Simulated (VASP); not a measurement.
Calculation: PBE GGA, VASP's PBE PAW potentials (set 64) (plane waves; VASP).

Input for VASP

KPOINTS:
```
Automatic
0
gamma
7 7 3
0.5 0.5 0.5
```

INCAR:
```
SYSTEM = HgS
PREC = Accurate
ENCUT = 300
EDIFF = 1E-6
NELM = 100
ALGO = Normal
LREAL = .FALSE.
LASPH = .TRUE.
ISMEAR = 0
SIGMA = 0.01
GGA = PE
LMAXMIX = 6
LWAVE = .FALSE.
LCHARG = .FALSE.
ISIF = 2
```

### POSCAR
```
HgS
1
    4.4307100000     0.0000000000     0.0000000000
   -2.2153550000     3.8371070000     0.0000000000
    0.0000000000     0.0000000000     9.7455900000
Hg S
3 3
Direct
  0.2359550000  -0.0064800000   0.6683770000
  0.0045690000   0.2472680000   0.3323850000
  0.7532880000   0.7559640000  -0.0009220000
  0.5551030000   0.0024730000   0.1685610000
 -0.0003520000   0.5417480000   0.8314530000
  0.4514370000   0.4590270000   0.5001460000
```

POTCAR, in this order: Hg S (PBE.64 set). Program: vasp_std.

Output of the run:

### OSZICAR
```
       N       E                     dE             d eps       ncg     rms          rms(c)
DAV:   1     0.283949101297E+03    0.28395E+03   -0.19036E+04 14216   0.984E+02
DAV:   2     0.386505829543E+00   -0.28356E+03   -0.27788E+03 16328   0.288E+02
DAV:   3    -0.153338500584E+02   -0.15720E+02   -0.15650E+02 17280   0.677E+01
DAV:   4    -0.155229025093E+02   -0.18905E+00   -0.18895E+00 15816   0.772E+00
DAV:   5    -0.155264649225E+02   -0.35624E-02   -0.35619E-02 17520   0.102E+00    0.161E+01
DAV:   6    -0.136601732345E+02    0.18663E+01   -0.51710E+00 18792   0.203E+01    0.127E+01
DAV:   7    -0.136667294864E+02   -0.65563E-02   -0.16091E+00 16984   0.574E+00    0.544E+00
DAV:   8    -0.136477644501E+02    0.18965E-01   -0.17734E-01 15896   0.343E+00    0.766E-01
DAV:   9    -0.136453750442E+02    0.23894E-02   -0.24951E-02 16368   0.141E+00    0.202E-01
DAV:  10    -0.136456412003E+02   -0.26616E-03   -0.14423E-03 16712   0.210E-01    0.169E-01
DAV:  11    -0.136457537507E+02   -0.11255E-03   -0.55493E-04 16440   0.164E-01    0.489E-02
DAV:  12    -0.136457750783E+02   -0.21328E-04   -0.92687E-05 15464   0.614E-02    0.333E-02
DAV:  13    -0.136457768016E+02   -0.17233E-05   -0.44804E-06 15440   0.146E-02    0.219E-02
DAV:  14    -0.136457751543E+02    0.16473E-05   -0.47924E-06 12400   0.182E-02    0.867E-03
DAV:  15    -0.136457753748E+02   -0.22047E-06   -0.29988E-06 12952   0.898E-03
   1 F= -.13645775E+02 E0= -.13645775E+02  d E =-.208572E-42
```

### OUTCAR
```
------------------------ aborting loop because EDIFF is reached ----------------------------------------
  FORCE on cell =-STRESS in cart. coord.  units (eV):
  Direction    XX          YY          ZZ          XY          YZ          ZX
  --------------------------------------------------------------------------------------
  Total       -0.0520849     -0.2930512     -0.1603837      0.3494132      0.1577484      0.4730098
  in kB       -0.5036598     -2.8337965     -1.5509055      3.3788161      1.5254222      4.5739917
  external PRESSURE =      -1.6294540 kB  Pullay stress =       0.0000000 kB
  volume of cell :      165.69
      direct lattice vectors                 reciprocal lattice vectors
     4.430710000  0.000000000  0.000000000     0.225697462  0.130306504  0.000000000
    -2.215355000  3.837107000  0.000000000     0.000000000  0.260613009  0.000000000
     0.000000000  0.000000000  9.745590000     0.000000000  0.000000000  0.102610514
  FREE ENERGIE OF THE ION-ELECTRON SYSTEM (eV)
  ---------------------------------------------------
  free  energy   TOTEN  =       -13.6457753748 eV

  energy  without entropy=      -13.6457753748  energy(sigma->0) =      -13.64577537
```
(Selected blocks of OUTCAR.)

File OUTCAR:
```
 val. band max:        0.8888844158   @ k =  -0.0714  -0.0000   0.5000

 cond. band min:       2.7434030224   @ k =   0.0714   0.0000   0.1667


 Fermi energy:         0.9825350623

 k-point     1 :       0.0714    0.0714    0.1667
  band No.  band energies     occupation
      1     -11.7185      2.00000
      2     -11.1431      2.00000
      3     -10.7132      2.00000
      4      -6.2662      2.00000
      5      -5.7617      2.00000
      6      -5.4790      2.00000
      7      -5.4165      2.00000
      8      -5.3718      2.00000
      9      -5.1802      2.00000
     10      -5.0672      2.00000
     11      -5.0494      2.00000
     12      -4.9759      2.00000
     13      -4.7964      2.00000
     14      -4.7802      2.00000
     15      -4.7572      2.00000
     16      -4.7239      2.00000
     17      -4.6732      2.00000
     18      -4.6559      2.00000
     19      -2.7575      2.00000
     20      -2.6145      2.00000
     21      -1.5245      2.00000
     22      -0.7194      2.00000
     23      -0.3660      2.00000
     24      -0.1497      2.00000
     25       0.5717      2.00000
     26       0.6253      2.00000
     27       0.8602      2.00000
     28       2.8684      0.00000
     29       4.2964      0.00000
     30       4.7247      0.00000
     31       5.2075      0.00000
     32       5.7513      0.00000

 k-point     2 :      -0.0714    0.1429    0.1667
  band No.  band energies     occupation
      1     -11.7182      2.00000
      2     -11.1457      2.00000
      3     -10.7105      2.00000
      4      -6.2640      2.00000
      5      -5.7663      2.00000
      6      -5.4817      2.00000
      7      -5.4145      2.00000
      8      -5.3720      2.00000
      9      -5.1881      2.00000
     10      -5.0644      2.00000
     11      -5.0422      2.00000
     12      -4.9760      2.00000
     13      -4.7978      2.00000
     14      -4.7753      2.00000
     15      -4.7641      2.00000
     16      -4.7224      2.00000
...
```

Unless said otherwise, spin-orbit coupling is left out, though it shifts the bands of the heavy elements here.

The structure comes from a computed database's HgS entry, a phase known from measurement. The cell was not relaxed at this level, atoms are displaced from their ideal sites.
